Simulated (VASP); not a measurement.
# LiLaO2 (CuAu-ordered zincblende type (invented)) (P-4m2) in VASP: further runs

The runs below take LiLaO2 (CuAu-ordered zincblende type (invented)) through single point, relaxation of the atoms, with PBE.

Everything below comes from runs of VASP 6.6.1. Logs are shortened: lines on timing, memory, paths and dates and some standing lists are left out, and cuts for length are marked.

## Step 1: The cell of the first run

The structure is tetragonal, space group P-4m2 (No. 115). Conventional cell: a = 3.964 Å, b = 3.964 Å, c = 3.501 Å, α = 90.00°, β = 90.00°, γ = 90.00°. Within 2.7 Å of Li (site symmetry -4m2) lie 4 O at 2.04 Å. La (site symmetry -4m2) has 8 O at 2.34 to 3.00 Å within 3.1 Å. Within 2.7 Å of O (site symmetry 2mm) lie 2 Li at 2.04 Å and 2 La at 2.34 Å.

## Step 2: Single point, PBE (strain hydro of -0.005, then relaxed in part)

INCAR reads:

```
SYSTEM = LiLaO2
PREC = Accurate
ENCUT = 520
EDIFF = 1E-6
ISMEAR = 0
SIGMA = 0.01
LREAL = .False.
LASPH = .True.
NELM = 100
ALGO = Normal
ISIF = 2
LWAVE = .False.
LCHARG = .False.
GGA = PE
NBANDS = 21
```

KPOINTS reads:

```
Automatic mesh
0
Gamma
  6 6 6
  0 0 0
```

POSCAR reads:

```
LiLaO2
1.0
    3.9644569357      0.0000000000      0.0000000000
    0.0000000000      3.9644569357      0.0000000000
    0.0000000000      0.0000000000      3.5012208217
Li La O
1 1 2
Direct
    0.0000000000      0.0000000000      0.0000000000
    0.5000000000      0.5000000000      0.5000000000
    0.0000000000      0.5000000000      0.1425598756
    0.5000000000      0.0000000000      0.8574401244
```

Potentials or basis: VASP PAW PBE potentials, release 64 (Li_sv, La, O).

Command:

```console
cat potpaw_PBE.64/Li_sv/POTCAR potpaw_PBE.64/La/POTCAR potpaw_PBE.64/O/POTCAR > POTCAR
mpirun -np 1 vasp_std > vasp.out
```

OUTCAR:

```text
SYSTEM = LiLaO2
   PREC = Accurate
   ENCUT = 520
   EDIFF = 1E-6
   ISMEAR = 0
   LREAL = .False.
   LASPH = .True.
   NELM = 100
   ISIF = 2
   GGA = PE

 ion  position               nearest neighbor table
   1  0.000  0.000  0.000-   3 2.04   4 2.04   3 2.04   4 2.04
   2  0.500  0.500  0.500-   3 2.34   4 2.34   4 2.34   3 2.34
   3  0.000  0.500  0.143-   1 2.04   1 2.04   2 2.34   2 2.34
   4  0.500  0.000  0.857-   1 2.04   1 2.04   2 2.34   2 2.34

  LATTYP: Found a simple tetragonal cell.
 ALAT       =     3.9644569357
 C/A-ratio  =     0.8831526937

  Lattice vectors:

 A1 = (   3.9644569357,   0.0000000000,   0.0000000000)
 A2 = (   0.0000000000,   3.9644569357,   0.0000000000)
 A3 = (   0.0000000000,   0.0000000000,   3.5012208217)

Analysis of symmetry for initial positions (statically):
=====================================================================
 Subroutine PRICEL returns:
 Original cell was already a primitive cell.

 Routine SETGRP: Setting up the symmetry group for a
 simple tetragonal supercell.

 Subroutine GETGRP returns: Found  8 space group operations
 (whereof  8 operations were pure point group operations)
 out of a pool of 16 trial point group operations.

The static configuration has the point symmetry D_2d.

Analysis of symmetry for dynamics (positions and initial velocities):
=====================================================================
 Subroutine PRICEL returns:
 Original cell was already a primitive cell.

 Routine SETGRP: Setting up the symmetry group for a
 simple tetragonal supercell.

 Subroutine GETGRP returns: Found  8 space group operations
 (whereof  8 operations were pure point group operations)
 out of a pool of 16 trial point group operations.

The dynamic configuration has the point symmetry D_2d.

 Subroutine INISYM returns: Found  8 space group operations
 (whereof  8 operations are pure point group operations),
 and found     1 'primitive' translations

----------------------------------------------------------------------------------------

                                     Primitive cell

  volume of cell :      55.0284

  direct lattice vectors                    reciprocal lattice vectors
     3.964456936  0.000000000  0.000000000     0.252241358  0.000000000  0.000000000
     0.000000000  3.964456936  0.000000000     0.000000000  0.252241358  0.000000000
     0.000000000  0.000000000  3.501220822     0.000000000  0.000000000  0.285614662

  length of vectors
     3.964456936  3.964456936  3.501220822     0.252241358  0.252241358  0.285614662

  position of ions in fractional coordinates (direct lattice)
     0.000000000  0.000000000  0.000000000
     0.500000000  0.500000000  0.500000000
     0.000000000  0.500000000  0.142559876
     0.500000000  0.000000000  0.857440124

  ion indices of the primitive-cell ions
   primitive index   ion index
                 1           1
                 2           2
                 3           3
                 4           4

----------------------------------------------------------------------------------------

 KPOINTS: Automatic mesh

Automatic generation of k-mesh.
 Grid dimensions read from file:
 generate k-points for:    6    6    6

 Generating k-lattice:

  Cartesian coordinates                     Fractional coordinates (reciprocal lattice)
     0.042040226  0.000000000  0.000000000     0.166666667  0.000000000  0.000000000
     0.000000000  0.042040226  0.000000000     0.000000000  0.166666667  0.000000000
     0.000000000  0.000000000  0.047602444     0.000000000  0.000000000  0.166666667

  Length of vectors
     0.042040226  0.042040226  0.047602444

  Shift w.r.t. Gamma in fractional coordinates (k-lattice)
     0.000000000  0.000000000  0.000000000

 Subroutine IBZKPT returns following result:
 ===========================================

 Found     40 irreducible k-points:

 Following reciprocal coordinates:
            Coordinates               Weight
  0.000000  0.000000  0.000000      1.000000
  0.166667  0.000000  0.000000      4.000000
  0.333333  0.000000  0.000000      4.000000
  0.500000  0.000000  0.000000      2.000000
  0.166667  0.166667  0.000000      4.000000
  0.333333  0.166667  0.000000      8.000000
[... 16 lines left out ...]
  0.333333  0.000000  0.333333      8.000000
  0.500000  0.000000  0.333333      4.000000
 [... further k-points ...]
   k-points           NKPTS =     40   k-points in BZ     NKDIM =     40   number of bands    NBANDS=     21
   number of dos      NEDOS =    301   number of ions     NIONS =      4
   total plane-waves  NPLWV =  25200
   dimension x,y,z NGX =    30 NGY =   30 NGZ =   28
   dimension x,y,z NGXF=    60 NGYF=   60 NGZF=   56
   ions per type =               1   1   2
   NGX,Y,Z   is equivalent  to a cutoff of  12.58, 12.58, 13.30 a.u.
   NGXF,Y,Z  is equivalent  to a cutoff of  25.16, 25.16, 26.59 a.u.
 SYSTEM =  LiLaO2
   PREC   = accura    normal or accurate (medium, high low for compatibility)
   ISTART =      0    job   : 0-new  1-cont  2-samecut
   ICHARG =      2    charge: 1-file 2-atom 10-const
   ISPIN  =      1    spin polarized calculation?
   LNONCOLLINEAR =      F non collinear calculations
   LSORBIT =      F    spin-orbit coupling
   LASPH  =      T    aspherical Exc in radial PAW
   ENCUT  =  520.0 eV  38.22 Ry    6.18 a.u.   7.37  7.37  6.51*2*pi/ulx,y,z
   NELM   =    100;   NELMIN=  2; NELMDL= -5     # of ELM steps
   EDIFF  = 0.1E-05   stopping-criterion for ELM
   LREAL  =      F    real-space projection
   EDIFFG = 0.1E-04   stopping-criterion for IOM
   NSW    =      0    number of steps for IOM
   IBRION =     -1    ionic relax: 0-MD 1-quasi-New 2-CG
   NFREE  =      0    steps in history (QN), initial steepest desc. (CG)
   ISIF   =      2    stress and relaxation
   ISYM   =      2    0-nonsym 1-usesym 2-fastsym
   POTIM  = 0.5000    time-step for ionic-motion
   TEBEG  =    0.0;   TEEND  =   0.0 temperature during run
   PSTRESS=    0.0 pullay stress
   NELECT =      26.0000    total number of electrons
   NUPDOWN=      -1.0000    fix difference up-down
   EMIN   =  10.00;   EMAX   =-10.00  energy-range for DOS
   EFERMI =   0.00;   METHOD = LEGACY
   ISMEAR =     0;   SIGMA  =   0.01  broadening in eV -4-tet -1-fermi 0-gaus
   EFERMI_NEDOS =   21; number of points for ismear=-14 and -15
   IALGO  =     38    algorithm
   IMIX   =      4    mixing-type and parameters
     AMIX     =   0.40;   BMIX     =  1.00
     AMIX_MAG =   1.60;   BMIX_MAG =  1.00
  volume/ion in A,a.u.               =      13.76        92.84
  Fermi-wavevector in a.u.,A,eV,Ry     =   1.275079  2.409549 22.120700  1.625826
  Thomas-Fermi vector in A             =   2.407811
   LORBIT       =      0    0 simple, 1 ext, 2 COOP (PROOUT), +10 PAW based schemes
   GGA     = PE    functional components
   LHFCALC =     F    Hartree Fock is set to
   AEXX    =    0.0000 exact exchange contribution
   IVDW    =     0    specifies the selected vdW correction
   LEPSILON=     F    determine dielectric tensor
   LRPA    =     F    only Hartree local field effects (RPA)
 non-spin polarized calculation
 Gauss-broadening in eV      SIGMA  =   0.01
  energy-cutoff  :      520.00
  volume of cell :       55.03
 maximum number of plane-waves:      1521
 NGX is ok and might be reduce to    30
   NGX = 15   NGY = 15   NGZ = 13

 number of electron      25.9999982 magnetization

 Free energy of the ion-electron system (eV)
  ---------------------------------------------------
  ext. energy  EPLUGINS =         0.00000000
  ---------------------------------------------------
  free energy    TOTEN  =       -27.79913735 eV

  energy without entropy =      -27.79913735  energy(sigma->0) =      -27.79913735

 E-fermi :   4.7462     XC(G=0): -10.1332

 val. band max:        4.5832056891   @ k =   0.3333   0.3333   0.0000
 cond. band min:       7.8717183282   @ k =   0.0000   0.0000   0.0000
 fundamental gap:      3.2885126391
 Fermi energy:         4.7461510867

 k-point     1 :       0.0000    0.0000    0.0000
  band No.  band energies     occupation
      1     -38.4467      2.00000
      2     -25.0834      2.00000
      3     -11.1625      2.00000
      4     -10.8615      2.00000
      5      -8.8531      2.00000
      6      -8.8531      2.00000
[... 13 lines left out ...]
     20      10.2455      0.00000
     21      10.2455      0.00000

 k-point     2 :       0.1667    0.0000    0.0000
  band No.  band energies     occupation
      1     -38.4465      2.00000
      2     -25.0668      2.00000
      3     -11.4496      2.00000
      4     -10.9960      2.00000
      5      -8.8350      2.00000
      6      -8.4925      2.00000
[... 13 lines left out ...]
     20      10.2554      0.00000
     21      10.2990      0.00000

 k-point     3 :       0.3333    0.0000    0.0000
  band No.  band energies     occupation
      1     -38.4460      2.00000
      2     -25.0333      2.00000
      3     -12.0176      2.00000
      4     -11.0315      2.00000
      5      -8.7984      2.00000
      6      -8.0724      2.00000
[... 13 lines left out ...]
     20      10.2649      0.00000
     21      10.4078      0.00000

 k-point     4 :       0.5000    0.0000    0.0000
  band No.  band energies     occupation
      1     -38.4458      2.00000
      2     -25.0163      2.00000
      3     -12.2550      2.00000
      4     -11.0385      2.00000
      5      -8.7798      2.00000
      6      -7.9399      2.00000
[... 13 lines left out ...]
     20      10.2722      0.00000
     21      10.4638      0.00000

 k-point     5 :       0.1667    0.1667    0.0000
  band No.  band energies     occupation
      1     -38.4463      2.00000
      2     -25.0502      2.00000
      3     -11.5025      2.00000
      4     -11.3506      2.00000
      5      -8.6625      2.00000
      6      -8.2666      2.00000
[... 13 lines left out ...]
     20      10.3071      0.00000
     21      10.3397      0.00000
[... 382 lines left out ...]
     20      10.2943      0.00000
     21      11.1137      0.00000

 k-point    22 :       0.1667    0.0000    0.3333
  band No.  band energies     occupation
      1     -38.4454      2.00000
      2     -24.9429      2.00000
      3     -12.1298      2.00000
      4     -10.7290      2.00000
      5      -8.6485      2.00000
      6      -8.5835      2.00000
[... 13 lines left out ...]
     20      10.2960      0.00000
     21      11.1924      0.00000

 k-point    23 :       0.3333    0.0000    0.3333
  band No.  band energies     occupation
      1     -38.4450      2.00000
      2     -24.9131      2.00000
      3     -12.0103      2.00000
      4     -11.2742      2.00000
      5      -8.6193      2.00000
      6      -8.3684      2.00000
[... 13 lines left out ...]
     20      10.3090      0.00000
     21      11.0879      0.00000

 k-point    24 :       0.5000    0.0000    0.3333
  band No.  band energies     occupation
      1     -38.4448      2.00000
      2     -24.8980      2.00000
      3     -11.8858      2.00000
      4     -11.5797      2.00000
      5      -8.6045      2.00000
      6      -8.1670      2.00000
[... 13 lines left out ...]
     20      10.3803      0.00000
     21      10.9737      0.00000

 [... further k-points ...]
[... 5 lines left out ...]
  --------------------------------------------------------------------------------------
  -------------------------------------------------------------------------------------
  Total        0.4210353      0.4210353      0.1533138      0.0000000      0.0000000      0.0000000
  in kB       12.2586369     12.2586369      4.4638031      0.0000000      0.0000000      0.0000000
  external PRESSURE =       9.6603590 kB  Pullay stress =       0.0000000 kB

 VOLUME and BASIS-vectors are now :
 -----------------------------------------------------------------------------
  energy-cutoff  :      520.00
  volume of cell :       55.03
      direct lattice vectors                 reciprocal lattice vectors
     3.964456936  0.000000000  0.000000000     0.252241358  0.000000000  0.000000000
     0.000000000  3.964456936  0.000000000     0.000000000  0.252241358  0.000000000
     0.000000000  0.000000000  3.501220822     0.000000000  0.000000000  0.285614662

 POSITION                                       TOTAL-FORCE (eV/Angst)
 -----------------------------------------------------------------------------------
      0.00000      0.00000      0.00000         0.000000      0.000000      0.000000
      1.98223      1.98223      1.75061        -0.000000     -0.000000      0.000000
      0.00000      1.98223      0.49913        -0.000000      0.000000      0.009900
      1.98223      0.00000      3.00209        -0.000000      0.000000     -0.009900
 -----------------------------------------------------------------------------------
    total drift:                                0.000000     -0.000000     -0.000000

  FREE ENERGIE OF THE ION-ELECTRON SYSTEM (eV)
  ---------------------------------------------------
  free  energy   TOTEN  =       -27.7991373508 eV

  energy  without entropy=      -27.7991373508  energy(sigma->0) =      -27.79913735
```

It took 92 s on 1 thread of AMD EPYC 7R43 (Zen 3), shared host; peak memory 0.17 GiB.

What came out:

```yaml
Free_energy: -27.7991 eV
Largest_force: 0.010 eV/Å
Band_gap_on_the_k_mesh: 3.29 eV (least direct gap 3.72 eV)
```

Forces in eV/Å, atoms in the order of the input:
```
Li   0.000  0.000  0.000
La   0.000  0.000  0.000
O    0.000  0.000  0.010
O    0.000  0.000 -0.010
```

Caveat: the cell differs from its parent crystal (strain hydro of -0.005, then relaxed in part); the cutoff is under 1.25 times the usual one of these potentials, so pressure, stress and relaxed cells hold a basis-set (Pulay) error; spin-orbit coupling is left out, which moves the levels of the heavy elements.

[end of part 1 of 2]
